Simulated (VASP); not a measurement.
The cell holds one ZrO2 (fluorite) (110) slab, with vacuum along c, ions free to move until forces fall under 0.03 eV/Å, no reconstruction beyond this cell, dipole correction on. Ionisation potential and electron affinity count from the cell's own band edges, surface states included.

Here is the system:

```xyz
18
Lattice="3.5830 0.0000 0.0000 0.0000 5.0671 0.0000 0.0000 0.0000 25.6814" Properties=species:S:1:pos:R:3 pbc="T T T"
Zr     0.0000     0.0000     8.5990
Zr     1.7915     2.5335     9.9305
Zr     0.0000     0.0000    12.0801
Zr     1.7915     2.5335    13.6013
Zr     0.0000     0.0000    15.7509
Zr     1.7915     2.5335    17.0824
O      1.7915     1.2188     8.3203
O      0.0000     1.2827    10.1541
O      3.5830     3.7844    10.1541
O      1.7915     3.8482     8.3203
O      1.7915     1.2575    11.9330
O      3.5830     1.2760    13.7484
O      0.0000     3.7911    13.7484
O      1.7915     3.8096    11.9330
O      1.7915     1.2509    15.5274
O      0.0000     1.3147    17.3611
O      0.0000     3.7524    17.3611
O      1.7915     3.8162    15.5274
```

Level of theory: PBEsol GGA, VASP's PBE PAW potentials (set 64) (plane waves; VASP 6.6.1). Settings: 450 eV cut-off, 6×4×1 Γ-centred mesh, Gaussian smearing of 0.050 eV, potentials Zr_sv O.

Slab and bulk use different k-meshes, so the surface energy is good to a few per cent at best. The relaxed slab has also left the fluorite stacking through its whole depth: its Zr layers, evenly spaced in the cubic crystal, have drawn together in pairs. Counted from cubic bulk, the surface energy therefore includes this distortion of the interior, and none of the three values is that of a surface on an undistorted fluorite crystal.

- surface energy: 85 meV/Å²
- ionisation potential: 5.10 eV
- electron affinity: 2.10 eV

The cell is a thin slab with vacuum, built from ZrO2 (fluorite, the high-temperature cubic form, which is unstable at 0 K; the monoclinic form is the stable one): (110) face.
